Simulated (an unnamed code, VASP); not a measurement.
# Cl in two plane-wave programs

Wanted: the spread between two codes on one cell, functional and k mesh. The structure shown is the end of the VASP relaxation below.

Method: plane waves, with VASP 6.6.1 beside it; single point at PBEsol, single point at r2SCAN and single point at LDA, in the unnamed code.

## (1) The starting structure

The cell holds 2 atoms: 2 Cl. Cell: a = 12.000 Å, b = 12.500 Å, c = 13.000 Å, α = 90.0°, β = 90.0°, γ = 90.0°. Vacuum lies along a, b and c.

Structure file:

```xyz
2
Lattice="12.0000 0.0000 0.0000 0.0000 12.5000 0.0000 0.0000 0.0000 13.0000" Properties=species:S:1:pos:R:3
Cl    6.0000    6.2500    5.5099
Cl    6.0000    6.2500    7.4901
```

## (2) VASP: relaxation, PBEsol

This run makes the geometry at which the two programs are then compared.

Lines of VASP's logs that name or quote its potential files are left out.

The input, INCAR:

```
SYSTEM = Cl
PREC = Accurate
ENCUT = 520
EDIFF = 1E-07
NELM = 100
ISMEAR = 0
SIGMA = 0.01
LREAL = .FALSE.
ALGO = Normal
GGA = PS
NBANDS = 13
LORBIT = 11
LWAVE = .FALSE.
LCHARG = .FALSE.
NCORE = 4
IBRION = 2
NSW = 50
ISIF = 2
EDIFFG = -0.005
LASPH = .TRUE.
ISYM = 0
```

The input, POSCAR:

```
Cl
1.0
   12.0000000000      0.0000000000      0.0000000000
    0.0000000000     12.5000000000      0.0000000000
    0.0000000000      0.0000000000     13.0000000000
Cl
2
Direct
    0.5000000000      0.5000000000      0.4234615385
    0.5000000000      0.5000000000      0.5765384615
```

The input, KPOINTS:

```
Automatic mesh
0
Gamma
1 1 1
0 0 0
```

The projector-augmented-wave data sets are Cl (PBE family, release 64).

Started as:

```bash
$ mpirun -np 4 vasp_std
```

Numbers of over 12 decimals in the logs are rounded to 6 here.

The log of the run:

```text
[banner, memory and clock lines left out]
running    4 mpi-ranks, on    1 nodes
 distrk:  each k-point on    4 cores,    1 groups
 distr:  one band on    4 cores,    1 groups

 POSCAR found type information on POSCAR Cl
 POSCAR found :  1 types and       2 ions
|                                                                             |
|               ----> ADVICE to this user running VASP <----                  |
|                                                                             |
|     You enforced a specific xc type in the INCAR file but a different       |
|     [... a line on the potential file left out ...]
|     I HOPE YOU KNOW WHAT YOU ARE DOING!                                     |
|                                                                             |

 LDA part: xc-table for (Slater+PW92), standard interpolation
 POSCAR, INCAR and KPOINTS ok, starting setup
 FFT: planning ... GRIDC
 FFT: planning ... GRID_SOFT
 FFT: planning ... GRID
 WAVECAR not read
 entering main loop
       N       E                     dE             d eps       ncg     rms          rms(c)
DAV:   1     0.741953690459E+02    0.74195E+02   -0.31500E+03    42   0.526E+02
DAV:   2     0.160324010340E+02   -0.58163E+02   -0.56612E+02    39   0.993E+01
DAV:   3    -0.255451515223E+01   -0.18587E+02   -0.18293E+02    44   0.454E+01
DAV:   4    -0.410942733846E+01   -0.15549E+01   -0.15544E+01    26   0.104E+01
DAV:   5    -0.413115048986E+01   -0.21723E-01   -0.21723E-01    44   0.137E+00    0.112E+01
DAV:   6    -0.392138541938E+01    0.20977E+00   -0.14002E-01    26   0.240E+00    0.731E+00
DAV:   7    -0.384442676668E+01    0.76959E-01   -0.32102E-01    36   0.355E+00    0.708E-01
DAV:   8    -0.383972764581E+01    0.46991E-02   -0.35982E-02    26   0.131E+00    0.315E-01
DAV:   9    -0.384032267335E+01   -0.59503E-03   -0.93310E-04    39   0.212E-01    0.694E-02
DAV:  10    -0.384116134668E+01   -0.83867E-03   -0.15943E-04    34   0.805E-02    0.703E-02
DAV:  11    -0.384161115831E+01   -0.44981E-03   -0.78293E-05    34   0.438E-02    0.139E-02
DAV:  12    -0.384232140475E+01   -0.71025E-03   -0.64043E-05    34   0.392E-02    0.184E-02
DAV:  13    -0.384289185770E+01   -0.57045E-03   -0.54615E-05    34   0.331E-02    0.127E-02
DAV:  14    -0.384324727952E+01   -0.35542E-03   -0.25650E-05    34   0.223E-02    0.103E-02
DAV:  15    -0.384333308678E+01   -0.85807E-04   -0.29431E-06    44   0.864E-03    0.207E-03
DAV:  16    -0.384342009672E+01   -0.87010E-04   -0.37871E-06    26   0.873E-03    0.285E-03
DAV:  17    -0.384344330986E+01   -0.23213E-04   -0.89838E-07    34   0.392E-03    0.276E-03
DAV:  18    -0.384345082463E+01   -0.75148E-05   -0.21894E-07    34   0.225E-03    0.128E-03
DAV:  19    -0.384345414006E+01   -0.33154E-05   -0.47086E-08    26   0.123E-03    0.708E-04
DAV:  20    -0.384345520634E+01   -0.10663E-05   -0.75914E-09    44   0.549E-04    0.739E-04
DAV:  21    -0.384345571350E+01   -0.50717E-06    0.25425E-10    28   0.264E-04    0.795E-05
DAV:  22    -0.384345595768E+01   -0.24418E-06    0.78279E-10    28   0.208E-04    0.172E-04
DAV:  23    -0.384345606449E+01   -0.10680E-06    0.22095E-09    18   0.151E-04    0.214E-05
DAV:  24    -0.384345608355E+01   -0.19059E-07    0.34343E-09    28   0.846E-05
   1 F= -.38434561E+01 E0= -.38434561E+01  d E =-.384346E+01
 curvature:   0.00 expect dE= 0.000E+00 dE for cont linesearch  0.000E+00
 trial: gam= 0.00000 g(F)=  0.352E-02 g(S)=  0.000E+00 ort = 0.000E+00 (trialstep = 0.100E+01)
 search vector abs. value=  0.352E-02
 bond charge predicted
       N       E                     dE             d eps       ncg     rms          rms(c)
DAV:   1    -0.384253659870E+01    0.91947E-03   -0.37672E-01    36   0.313E+00    0.951E-01
DAV:   2    -0.384372571991E+01   -0.11891E-02   -0.12399E-02    26   0.806E-01    0.180E-01
DAV:   3    -0.384364048364E+01    0.85236E-04   -0.29610E-04    31   0.111E-01    0.122E-01
DAV:   4    -0.384363471667E+01    0.57670E-05   -0.19722E-04    31   0.809E-02    0.199E-02
DAV:   5    -0.384362646470E+01    0.82520E-05   -0.15325E-04    31   0.633E-02    0.423E-02
DAV:   6    -0.384362491798E+01    0.15467E-05   -0.17722E-05    26   0.254E-02    0.849E-03
DAV:   7    -0.384362714364E+01   -0.22257E-05   -0.11519E-06    39   0.681E-03    0.641E-03
DAV:   8    -0.384363384015E+01   -0.66965E-05   -0.55276E-07    34   0.343E-03    0.322E-03
DAV:   9    -0.384363421071E+01   -0.37056E-06   -0.32379E-08    39   0.931E-04    0.151E-03
DAV:  10    -0.384363952630E+01   -0.53156E-05   -0.31370E-07    34   0.239E-03    0.133E-03
DAV:  11    -0.384364094505E+01   -0.14188E-05   -0.39567E-08    44   0.923E-04    0.508E-04
DAV:  12    -0.384364232552E+01   -0.13805E-05   -0.46781E-08    39   0.935E-04    0.229E-04
DAV:  13    -0.384364334070E+01   -0.10152E-05   -0.18392E-08    39   0.588E-04    0.180E-04
DAV:  14    -0.384364364259E+01   -0.30189E-06   -0.50136E-10    31   0.251E-04    0.114E-04
DAV:  15    -0.384364376253E+01   -0.11994E-06    0.24715E-09    23   0.180E-04    0.261E-05
DAV:  16    -0.384364382040E+01   -0.57870E-07    0.29337E-09    28   0.143E-04
   2 F= -.38436438E+01 E0= -.38436438E+01  d E =-.187737E-03
 trial-energy change:   -0.000188  1 .order   -0.000135   -0.003519    0.003249
 step:   0.5316(harm=  0.5200)  dis= 0.00490  next Energy=    -3.844399 (dE=-0.943E-03)
 bond charge predicted
       N       E                     dE             d eps       ncg     rms          rms(c)
DAV:   1    -0.384416171447E+01   -0.51795E-03   -0.82842E-02    26   0.147E+00    0.440E-01
DAV:   2    -0.384441701655E+01   -0.25530E-03   -0.27041E-03    26   0.377E-01    0.888E-02
DAV:   3    -0.384439718076E+01    0.19836E-04   -0.65013E-05    26   0.519E-02    0.590E-02
DAV:   4    -0.384439548026E+01    0.17005E-05   -0.40780E-05    31   0.371E-02    0.899E-03
DAV:   5    -0.384439443245E+01    0.10478E-05   -0.30282E-05    36   0.282E-02    0.197E-02
DAV:   6    -0.384439392860E+01    0.50384E-06   -0.31915E-06    36   0.110E-02    0.424E-03
DAV:   7    -0.384439437117E+01   -0.44257E-06   -0.21683E-07    26   0.302E-03    0.299E-03
DAV:   8    -0.384439584060E+01   -0.14694E-05   -0.95916E-08    26   0.152E-03    0.139E-03
DAV:   9    -0.384439603284E+01   -0.19224E-06   -0.48408E-09    31   0.466E-04    0.652E-04
DAV:  10    -0.384439800958E+01   -0.19767E-05   -0.80787E-08    26   0.115E-03    0.597E-04
DAV:  11    -0.384439829460E+01   -0.28502E-06   -0.29547E-09    39   0.385E-04    0.211E-04
DAV:  12    -0.384439875371E+01   -0.45912E-06   -0.58929E-09    31   0.407E-04    0.895E-05
DAV:  13    -0.384439909330E+01   -0.33959E-06   -0.54580E-10    31   0.274E-04    0.117E-04
DAV:  14    -0.384439919708E+01   -0.10377E-06    0.25792E-09    23   0.139E-04    0.584E-05
DAV:  15    -0.384439923673E+01   -0.39649E-07    0.34154E-09    23   0.915E-05
   3 F= -.38443992E+01 E0= -.38443992E+01  d E =-.943153E-03
 curvature:  -0.26 expect dE=-0.242E-08 dE for cont linesearch -0.242E-08
 trial: gam= 0.00000 g(F)=  0.932E-08 g(S)=  0.000E+00 ort =-0.573E-05 (trialstep = 0.906E+00)
 search vector abs. value=  0.942E-08
 reached required accuracy - stopping structural energy minimisation
```

OUTCAR, selected parts (step 2):

```text
ion  position               nearest neighbor table
   1  0.500  0.500  0.423-   2 1.99
   2  0.500  0.500  0.577-   1 1.99

 Found      1 irreducible k-points:

   k-points           NKPTS =      1   k-points in BZ     NKDIM =      1   number of bands    NBANDS=     13

   dimension x,y,z NGX =    90 NGY =   96 NGZ =   98
   dimension x,y,z NGXF=   180 NGYF=  192 NGZF=  196

   ENCUT  =  520.0 eV  38.22 Ry    6.18 a.u.  22.31 23.24 24.17*2*pi/ulx,y,z

   NELECT =      14.0000    total number of electrons

 k-points in reciprocal lattice and weights: Automatic mesh
   0.00000000  0.00000000  0.00000000       1.000

 average (electrostatic) potential at core
       1-101.9649       2-101.9649

 E-fermi :  -6.9837

 k-point     1 :       0.0000    0.0000    0.0000
  band No.  band energies     occupation
    ...
      3     -11.8053      2.00000
      4      -9.8080      2.00000
      5      -9.8080      2.00000
      6      -7.0476      2.00000
      7      -7.0476      2.00000
      8      -3.9320      0.00000
      9      -0.2720      0.00000
     10       0.6202      0.00000
     11       0.7156      0.00000
     12       0.7920      0.00000
    ...

  Total       -0.0203957     -0.0213858     -0.0213828     -0.0000000      0.0000000     -0.0000000
  in kB       -0.0167577     -0.0175712     -0.0175688     -0.0000000      0.0000000     -0.0000000
  external PRESSURE =      -0.0172992 kB  Pullay stress =       0.0000000 kB

  energy-cutoff  :      520.00
  volume of cell :     1950.00
      direct lattice vectors                 reciprocal lattice vectors
    12.000000000  0.000000000  0.000000000     0.083333333  0.000000000  0.000000000
     0.000000000 12.500000000  0.000000000     0.000000000  0.080000000  0.000000000
     0.000000000  0.000000000 13.000000000     0.000000000  0.000000000  0.076923077

 POSITION                                       TOTAL-FORCE (eV/Angst)
 -----------------------------------------------------------------------------------
      6.00000      6.25000      5.50990         0.000000      0.000000     -0.000311
      6.00000      6.25000      7.49010        -0.000000     -0.000000      0.000311
 -----------------------------------------------------------------------------------
    total drift:                                0.000000      0.000000      0.000000

  FREE ENERGIE OF THE ION-ELECTRON SYSTEM (eV)
  ---------------------------------------------------
  free  energy   TOTEN  =        -3.8443992367 eV

  energy  without entropy=       -3.8443992367  energy(sigma->0) =       -3.84439924

 reached required accuracy - stopping structural energy minimisation

 total charge
# of ion       s       p       d       tot
------------------------------------------
    1        1.605   3.383   0.000   4.988
    2        1.605   3.383   0.000   4.988
--------------------------------------------------
tot          3.209   6.766   0.000   9.975
```

CONTCAR:

```
Cl
   1.00000000000000
    12.0000000000000000    0.0000000000000000    0.0000000000000000
     0.0000000000000000   12.5000000000000000    0.0000000000000000
     0.0000000000000000    0.0000000000000000   13.0000000000000000
  Cl
     2
Direct
     0.5000000001299859    0.5000000000531989    0.4238382849161177
     0.4999999998700140    0.4999999999468011    0.5761617150838824
```

## (3) the unnamed code: single point, PBEsol

The unnamed code runs on its default PAW (the set named soft_2) files.

The same cell, functional, mesh and smearing now go to the unnamed code, which takes its cutoff from its data sets.

The input, input.yaml:

```yaml
crystal:
  lattice:
    - [12.0, 0.0, 0.0]
    - [0.0, 12.5, 0.0]
    - [0.0, 0.0, 13.0]
  atoms:
    - { symbol: Cl, position: [0.5, 0.5, 0.42383828] }
    - { symbol: Cl, position: [0.5, 0.5, 0.57616172] }
hamiltonian:
  xc: pbesol
  pseudopotentials: { kind: paw }
kpoints:
  mp_grid: { grid: [1, 1, 1] }
scf:
  occupations: { method: gaussian, width: 0.01 }
  n_extra_bands: 4
output:
  forces: true
  eigenvalues: true
```

Started as:

```bash
$ dft run input.yaml --threads 2 --pin off --max-ram 4608MiB --backend cpu --events-out ev --progress --plain --runs-dir out
```

The log of the run:

```text
scf.n_extra_bands = 4 over 7 filled bands (N_el = 14.0): the run solves 11 bands
Engine: dft, x86_64-unknown-linux-gnu
Pseudopotentials: kind: paw
Pseudopotential: Cl, paw, valence charge 7, recommended cutoff 420 eV (normal), Cl.paw
Functional definition: PBEsol
  exchange = pbesol_x
  correlation = pbesol_c
Crystal: 2 atoms, lattice volume = 1950.000 Å³
Basis set: ecut = 420 eV, 38063 PW (Γ), exchange–correlation on 162×180×180 points (8 copies of the dense FFT grid, shifted against one another)
Bands: 11, of which v1, the nominal top of the filled ones, is band 7 counted from 1 (6 counted from 0)
Symmetry: 8 space group operations
Space group: Pmmm (ITA 47), of the structure as read, at distance tolerance 1.2e-4 Å
k-points: 1
Non-local potential: Cl, projectors of the file, l = 0: 2, l = 1: 2, l = 2: 2
PAW form: soft (Blöchl's): semilocal exchange-correlation on the pseudo side does not see the compensation charge
PAW frozen core: Cl, regenerated for the run's functional, and the local potential with it (the file was generated under x = pbe(κ = 0.804, μ = 0.219515), c = pbe(β = 0.066725))
PAW one-centre angular grid: Cl, 110 points (default); XC on 64 Gauss nodes
Initial density: superposition of atomic densities (neutral atoms: chi_scale 0, normalization atom), corrected by the library's trained network
Initial wavefunctions: pseudopotential atomic-orbital guess
Functional: x = pbesol(κ = 0.804, μ = 0.123457), c = pbesol(β = 0.046)
SCF iter   1: F=—  HF=-2121.422321 eV  |F-HF|=—  |Δ(HF+E_count)|=         —  Δρ=3.56e-4  dr2=1.53e-3  ethr=1.77e-3  ⟨swp⟩=8.0  Hψ=85  notcnv=0
preconditioner: auto → Resta (q_TF=auto, 1.198 Å⁻¹)  ε∞=1.1  [insulator: Δε(μ)=3.054 eV  Ē_g=8.333 eV  σ=0.010 eV  W_gap=1.00  n_scr=56 (ndim 8)  ℏωp=2.7 eV  f_vac=0.925  D(μ)=0.00/eV (n_scr^D=0)  ε∞_Penn≈1.1  vacuum switching on, ρ_ref=5.0e-3 e/Å³]
SCF iter   2: F=—  HF=-2121.422668 eV  |F-HF|=—  |Δ(HF+E_count)|=   3.47e-4  Δρ=1.55e-4  dr2=1.53e-4  ethr=1.09e-5  ⟨swp⟩=5.0  Hψ=33  notcnv=0
SCF iter   3: F=—  HF=-2121.423117 eV  |F-HF|=—  |Δ(HF+E_count)|=   4.49e-4  Δρ=4.13e-5  dr2=9.94e-6  ethr=1.09e-6  ⟨swp⟩=5.0  Hψ=25  notcnv=0
SCF iter   4: F=—  HF=-2121.423253 eV  |F-HF|=—  |Δ(HF+E_count)|=   1.36e-4  Δρ=8.13e-6  dr2=1.07e-6  ethr=7.10e-8  ⟨swp⟩=5.0  Hψ=27  notcnv=0
iter 5 did not close the SCF: its close was put off for the readings that it lacked (scf_convergence_deferred on its scf_iter line)
SCF iter   5: F=-2121.423254 eV  HF=-2121.423254 eV  |F-HF|=4.28e-8  |Δ(HF+E_count)|=   1.17e-6  Δρ=2.08e-6  dr2=3.22e-8  ethr=7.63e-9  ⟨swp⟩=4.0  Hψ=22  notcnv=0
SCF iter   6: F=-2121.423254 eV  HF=-2121.423254 eV  |F-HF|=1.76e-10  |Δ(HF+E_count)|=   4.91e-8  Δρ=3.11e-7  dr2=1.80e-9  ethr=2.30e-10  ⟨swp⟩=11.0  Hψ=66  notcnv=0
SCF 1 converged in 6 iterations: F = -2121.423254 eV  dr2 = 1.80e-9
  greatest PAW one-centre occupation: 0.909 electrons in one spin orbital (limit 2), on the Cl atom at site 1 (counted from 0), in its partial waves of l = 0
SCF converged after 6 iterations
Free energy (F): -2121.423254 eV
Harris-Foulkes:  -2121.423254 eV  (|F-HF|=1.76e-10)
Internal energy: -2121.423254 eV  (E = F + TS)
E sigma→0 (E₀):  -2121.423254 eV
Fermi energy:    -5.485451 eV
--- Per-component energies (eV) ---
  E_band       = -175.487638
  E_kinetic    = 319.281637
  E_local      = -1771.320259  (includes V_loc(G=0)·N_el)
  E_nonlocal   = 58.289784
  E_hartree    = 725.836342
  E_xc         = -209.407970
  E_vxc        = -239.207334  (∫ρ·V_xc dr)
  E_paw        = -1283.162474  (= ΣΔE_a)
  E_vpaw       = 5.795236  (= ΣTr[D̂ρ^β])
  E_aug_tail   = 0.000189  (compensation charges beyond the density's cutoff)
  E_ewald      = 38.902632
  E_core_change = 0.156864  (= ΣΔE_core)
  E_smearing   = -0.000000  (= −TS)
  E_closure    = 0.000000  (closes the sum)
  Σ components = -2121.423254   (vs F -2121.423254, Δ=0.00e0)
--- Forces (eV/Å), atoms counted from 1 ---
  atom   1  Cl     0.00000000     0.00000000    -0.17440247
  atom   2  Cl     0.00000000     0.00000000     0.17440247
  max |Σ_I F_I| component: 0.00e0 eV/Å
--- Band table (eV) ---
  k-point 0: bands = [... 3 lower, -9.7770, -9.7770, -7.0154, -7.0154, -3.9555, -0.2469, 0.6508, 0.7386]
```

Elapsed: 2.7 s, on 2 threads of AMD EPYC 7B13 (Zen 3), shared host; peak memory 0.95 GiB; 5.1 s of CPU time.

## (4) Comparison

Known differences besides the potentials themselves: the cutoff is 420 eV in the unnamed code and 520 eV in VASP; the unnamed code makes its cores anew for this functional, VASP keeps those of its PBE data sets. Total energies have different zeros and are not compared.

Both answers:

```
              quantity  unnamed  VASP  difference
gap on the k mesh (eV)   3.060  3.116      -0.056
```

At this near-relaxed geometry the largest component of a force difference is 174 meV/Å.

## (5) Further runs

Further runs change the set-up of one program: the unnamed code's method, potentials or start, or VASP's data sets, cutoff or form of LDA. The table gives the unnamed code less VASP for each quantity, since a change that brings one quantity closer may part another.

```
                                       run  r.m.s. force difference (meV/Å)  gap on the k mesh (eV)
                                  as above                              101                  -0.056
                      cores kept as stored                              103                  -0.055
  unnamed's larger PAW set (cutoff 900 eV)                              102                  -0.059
norm-conserving potentials (cutoff 789 eV)                               82                  -0.082
```

Wall times of the further runs, in the table's order: the unnamed code 2.6 s, the unnamed code 9.6 s and the unnamed code 6 s, on 2 threads of AMD EPYC 7B13 (Zen 3), shared host.

## (6) VASP: relaxation, r2SCAN

This run makes the geometry at which the two programs are then compared.

INCAR, as its differences from that of step 2:

```diff
@@ -9,3 +9,4 @@
 ALGO = Normal
-GGA = PS
+METAGGA = R2SCAN
+LASPH = .TRUE.
 NBANDS = 13
@@ -19,3 +20,2 @@
 EDIFFG = -0.005
-LASPH = .TRUE.
 ISYM = 0
```

POSCAR is that of step 2.

KPOINTS is that of step 2.

Started as:

```bash
$ mpirun -np 4 vasp_std
```

The log of the run:

```text
[banner, memory and clock lines left out]
running    4 mpi-ranks, on    1 nodes
[...]
[... a notice as in an earlier step ...]

 LDA part: xc-table for (None), standard interpolation
 POSCAR, INCAR and KPOINTS ok, starting setup
[...]
entering main loop
       N       E                     dE             d eps       ncg     rms          rms(c)
DAV:   1     0.626949490391E+02    0.62695E+02   -0.32648E+03    42   0.526E+02
DAV:   2     0.219607747286E+01   -0.60499E+02   -0.57989E+02    44   0.106E+02
DAV:   3    -0.145017839500E+02   -0.16698E+02   -0.16680E+02    36   0.439E+01
DAV:   4    -0.158827665044E+02   -0.13810E+01   -0.13809E+01    26   0.123E+01
[...]
DAV:  21    -0.120909264788E+02   -0.62448E-06   -0.56775E-08    36   0.334E-03    0.496E-05
DAV:  22    -0.120909266182E+02   -0.13939E-06   -0.15402E-08    26   0.191E-03    0.142E-04
DAV:  23    -0.120909266661E+02   -0.47885E-07   -0.70393E-09    26   0.145E-03
   1 F= -.12090927E+02 E0= -.12090927E+02  d E =-.120909E+02
[...]
DAV:  14    -0.120911029788E+02   -0.17934E-06   -0.68322E-09    26   0.140E-03    0.247E-04
DAV:  15    -0.120911030741E+02   -0.95304E-07   -0.19299E-08    26   0.210E-03
   2 F= -.12091103E+02 E0= -.12091103E+02  d E =-.176408E-03
 trial-energy change:   -0.000176  1 .order   -0.000117   -0.003644    0.003409
 step:   0.5292(harm=  0.5166)  dis= 0.00496  next Energy=   -12.091899 (dE=-0.973E-03)
[...]
N       E                     dE             d eps       ncg     rms          rms(c)
DAV:   1    -0.120908625019E+02    0.24048E-03   -0.89415E-02    26   0.157E+00    0.462E-01
DAV:   2    -0.120918798883E+02   -0.10174E-02   -0.31531E-03    26   0.414E-01    0.110E-01
DAV:   3    -0.120918903294E+02   -0.10441E-04   -0.71343E-05    36   0.663E-02    0.635E-02
DAV:   4    -0.120918947396E+02   -0.44102E-05   -0.55099E-05    26   0.443E-02    0.115E-02
[...]
DAV:  11    -0.120918985803E+02   -0.44684E-06   -0.46168E-08    26   0.296E-03    0.487E-04
DAV:  12    -0.120918990715E+02   -0.49116E-06   -0.45751E-08    26   0.266E-03    0.124E-04
DAV:  13    -0.120918991307E+02   -0.59209E-07   -0.46099E-09    36   0.109E-03
   3 F= -.12091899E+02 E0= -.12091899E+02  d E =-.972465E-03
[...]
reached required accuracy - stopping structural energy minimisation
```

OUTCAR, selected parts (step 6):

```text
  Total       -0.0297039     -0.0290054     -0.0282718      0.0000000     -0.0000000      0.0000000
  in kB       -0.0244056     -0.0238317     -0.0232290      0.0000000     -0.0000000      0.0000000
  external PRESSURE =      -0.0238221 kB  Pullay stress =       0.0000000 kB

 POSITION                                       TOTAL-FORCE (eV/Angst)
 -----------------------------------------------------------------------------------
      6.00000      6.25000      5.50996        -0.000000     -0.000000     -0.000648
      6.00000      6.25000      7.49004         0.000000      0.000000      0.000648
 -----------------------------------------------------------------------------------
    total drift:                               -0.000000      0.000000      0.000000

  FREE ENERGIE OF THE ION-ELECTRON SYSTEM (eV)
  ---------------------------------------------------
  free  energy   TOTEN  =       -12.0918991307 eV

  energy  without entropy=      -12.0918991307  energy(sigma->0) =      -12.09189913

[... 3 parts as in an earlier step ...]

[... 1 further part left out ...]
[key lines of the parts left out:]
E-fermi :  -7.2744
```

[end of part 1 of 2]

[Lines on the potential files, build, host, timing and source positions are cut from VASP's logs without a mark.]

[Logs are printed without paths, hosts, clocks, repeated set-up lines and the standing remarks that a program may print on its own settings, such as how far it seeks lower states.]

[Hosts, paths, dates, database ids (printed as entryN), source tags and the programs' standing remarks are cut or masked in the printed files.]
